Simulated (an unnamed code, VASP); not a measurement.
## CdTe: VASP beside the unnamed code

Aim: how closely do two programs agree when they are given the same cell, functional and k mesh? The cell is taken from a series of runs on this material, whose earlier steps may have relaxed, scaled, displaced or heated it; both programs get it as it stands.

Main program and level: unnamed code; plane waves, with VASP 6.6.1 beside it; HSE06.

### Step 1. The structure

Symmetry: F-43m, No. 216, cubic system. The conventional cell has a = 6.490 Å, b = 6.490 Å, c = 6.490 Å, α = 90.00°, β = 90.00°, γ = 90.00°. Nearest to Te lie 4 Cd at 2.81 Å. Cd has 4 Te at 2.81 Å nearest. Farther neighbours and most contacts between anions are not listed.

### Step 2. VASP: single point, HSE06

With cell and atoms fixed, the geometry can't cause a difference; cores, projectors, grids and the points listed under the comparison can.

Lines of VASP's logs that name or quote its potential files are left out.

The run reads the wave functions of an earlier VASP run, which isn't shown here.

INCAR

```
SYSTEM = CdTe
PREC = Accurate
ENCUT = 400
EDIFF = 1E-06
NELM = 100
ISMEAR = -1
SIGMA = 0.02
LREAL = .FALSE.
ALGO = Normal
LHFCALC = .TRUE.
AEXX = 0.25
GGA = PE
HFSCREEN = 0.208
LASPH = .TRUE.
NBANDS = 15
PRECFOCK = Fast
LORBIT = 11
LWAVE = .FALSE.
LCHARG = .FALSE.
KPAR = 8
ISIF = 2
```

POSCAR

```
CdTe
1.0
    0.0000000000      3.2448352460      3.2448352460
    3.2448352460      0.0000000000      3.2448352460
    3.2448352460      3.2448352460      0.0000000000
Te Cd
1 1
Direct
    0.7500000000      0.7500000000      0.7500000000
    0.0000000000      0.0000000000      0.0000000000
```

KPOINTS

```
Automatic mesh
0
Gamma
5 5 5
0 0 0
```

PAW data sets: Te and Cd (PBE family, release 64).

The run is started by

```console
$ mpirun -np 8 vasp_std
```

Numbers of over 12 decimals in the logs are rounded to 6 here.

Output:

```text
[banner, memory and clock lines left out]
running    8 mpi-ranks, on    1 nodes
 distrk:  each k-point on    1 cores,    8 groups
 distr:  one band on    1 cores,    1 groups

 POSCAR found type information on POSCAR TeCd
 POSCAR found :  2 types and       2 ions
|                                                                             |
|           W    W    AA    RRRRR   N    N  II  N    N   GGGG   !!!           |
|           W    W   A  A   R    R  NN   N  II  NN   N  G    G  !!!           |
|           W    W  A    A  R    R  N N  N  II  N N  N  G       !!!           |
|           W WW W  AAAAAA  RRRRR   N  N N  II  N  N N  G  GGG   !            |
|           WW  WW  A    A  R   R   N   NN  II  N   NN  G    G                |
|           W    W  A    A  R    R  N    N  II  N    N   GGGG   !!!           |
|                                                                             |
|     For optimal performance we recommend to set                             |
|       NCORE = 2 up to number-of-cores-per-socket                            |
|     NCORE specifies how many cores store one orbital (NPAR=cpu/NCORE).      |
|     This setting can greatly improve the performance of VASP for DFT.       |
|     The default, NCORE=1 might be grossly inefficient on modern             |
|     multi-core architectures or massively parallel machines. Do your        |
|     Unfortunately you need to use the default for GW and RPA                |
|     calculations (for HF NCORE is supported but not extensively tested      |
|     yet).                                                                   |
|                                                                             |

 LDA part: xc-table for (Slater+PW92), standard interpolation
 found WAVECAR, reading the header
 POSCAR, INCAR and KPOINTS ok, starting setup
 FFT: planning ... GRIDC
 FFT: planning ... GRID_SOFT
 FFT: planning ... GRID
 reading WAVECAR
 the WAVECAR file was read successfully
 initial charge from wavefunction
 entering main loop
       N       E                     dE             d eps       ncg     rms          rms(c)
DAV:   1    -0.600864419695E+01   -0.60086E+01   -0.11300E+00   300   0.813E+00    0.944E+00
DAV:   2    -0.601528153025E+01   -0.66373E-02   -0.51007E-02   342   0.260E+00    0.617E+00
DAV:   3    -0.601438170341E+01    0.89983E-03   -0.36155E-03   450   0.695E-01    0.379E+00
DAV:   4    -0.601411008340E+01    0.27162E-03   -0.31325E-04   377   0.172E-01    0.226E+00
DAV:   5    -0.601403785462E+01    0.72229E-04   -0.73818E-05   356   0.666E-02    0.136E+00
DAV:   6    -0.601402239115E+01    0.15463E-04   -0.17432E-05   335   0.330E-02    0.814E-01
DAV:   7    -0.601401839785E+01    0.39933E-05   -0.25210E-06   317   0.145E-02    0.488E-01
DAV:   8    -0.601401818538E+01    0.21247E-06   -0.80591E-07   262   0.832E-03
   1 F= -.60140182E+01 E0= -.60140182E+01  d E =-.368939E-11
```

From OUTCAR (step 2):

```text
ion  position               nearest neighbor table
   1  0.750  0.750  0.750-   2 2.81   2 2.81   2 2.81   2 2.81
   2  0.000  0.000  0.000-   1 2.81   1 2.81   1 2.81   1 2.81

  LATTYP: Found a face centered cubic cell.
 ALAT       =     6.4896704920

 Subroutine GETGRP returns: Found 24 space group operations
 (whereof 24 operations were pure point group operations)

The static configuration has the point symmetry T_d .

 Found     10 irreducible k-points:

   k-points           NKPTS =     10   k-points in BZ     NKDIM =    125   number of bands    NBANDS=     15

   dimension x,y,z NGX =    30 NGY =   30 NGZ =   30
   dimension x,y,z NGXF=    60 NGYF=   60 NGZF=   60

   ENCUT  =  400.0 eV  29.40 Ry    5.42 a.u.   7.48  7.48  7.48*2*pi/ulx,y,z

   NELECT =      18.0000    total number of electrons

 k-points in reciprocal lattice and weights: Automatic mesh
   0.00000000  0.00000000  0.00000000       0.008
   0.20000000  0.00000000  0.00000000       0.064
   0.40000000  0.00000000  0.00000000       0.064
   0.20000000  0.20000000  0.00000000       0.048
   0.40000000  0.20000000  0.00000000       0.192
  -0.40000000  0.20000000  0.00000000       0.192
  -0.20000000  0.20000000  0.00000000       0.096
   0.40000000  0.40000000  0.00000000       0.048
  -0.40000000  0.40000000  0.00000000       0.096
  -0.40000000  0.40000000  0.20000000       0.192

  exchange ACFDT corr.  =         0.00000000  see jH, gK, PRB 81, 115126

 average (electrostatic) potential at core
       1 -87.5276       2 -32.6755

 E-fermi :   2.2564

 k-point     1 :       0.0000    0.0000    0.0000
  band No.  band energies     occupation
    ...
      5      -7.5064      2.00000
      6      -7.5064      2.00000
      7       1.8057      2.00000
      8       1.8057      2.00000
      9       1.8057      2.00000
     10       3.3417      0.00000
     11       7.2772      0.00000
     12       7.2772      0.00000
     13       7.2772      0.00000
     14      10.3017      0.00000
    ...

 k-point     2 :       0.2000    0.0000    0.0000
  band No.  band energies     occupation
    ...
      5      -7.5074      2.00000
      6      -7.5074      2.00000
      7      -0.3996      2.00000
      8       1.4826      2.00000
      9       1.4826      2.00000
     10       4.5372      0.00000
     11       7.5879      0.00000
     12       7.7390      0.00000
     13       7.7390      0.00000
     14      11.1318      0.00000
    ...

 k-point     3 :       0.4000    0.0000    0.0000
  band No.  band energies     occupation
    ...
      5      -7.5012      2.00000
      6      -7.1823      2.00000
      7      -2.5567      2.00000
      8       1.0489      2.00000
      9       1.0489      2.00000
     10       4.4613      0.00000
     11       7.8906      0.00000
     12       7.8906      0.00000
     13       9.5759      0.00000
     14      10.9815      0.00000
    ...

  Total        0.4806717      0.4806717      0.4806717      0.0000000      0.0000000      0.0000000
  in kB       11.2707082     11.2707082     11.2707082      0.0000000      0.0000000      0.0000000
  external PRESSURE =      11.2707082 kB  Pullay stress =       0.0000000 kB

  energy-cutoff  :      400.00
  volume of cell :       68.33
      direct lattice vectors                 reciprocal lattice vectors
     0.000000000  3.244835246  3.244835246    -0.154091028  0.154091028  0.154091028
     3.244835246  0.000000000  3.244835246     0.154091028 -0.154091028  0.154091028
     3.244835246  3.244835246  0.000000000     0.154091028  0.154091028 -0.154091028

 POSITION                                       TOTAL-FORCE (eV/Angst)
 -----------------------------------------------------------------------------------
      4.86725      4.86725      4.86725        -0.000000     -0.000000     -0.000000
      0.00000      0.00000      0.00000         0.000000      0.000000      0.000000
 -----------------------------------------------------------------------------------
    total drift:                                0.000023      0.000013      0.000007

  FREE ENERGIE OF THE ION-ELECTRON SYSTEM (eV)
  ---------------------------------------------------
  free  energy   TOTEN  =        -6.0140181854 eV

  energy  without entropy=       -6.0140181854  energy(sigma->0) =       -6.01401819

 total charge
# of ion       s       p       d       tot
------------------------------------------
    1        1.308   2.231   0.020   3.558
    2        0.440   0.311   9.571  10.323
--------------------------------------------------
tot          1.748   2.542   9.591  13.881

[... 3 further parts left out ...]
```

The run ends at a pressure of 1.13 GPa.

[end of part 1 of 2]

[Lines on the potential files, build, host, timing and source positions are cut from VASP's logs without a mark.]

[Logs are printed without paths, hosts, clocks, repeated set-up lines and the standing remarks that a program may print on its own settings, such as how far it seeks lower states.]

[Hosts, paths, dates, database ids (printed as entryN), source tags and the programs' standing remarks are cut or masked in the printed files.]

[VASP runs that did not converge can be left out without a line of their own.]
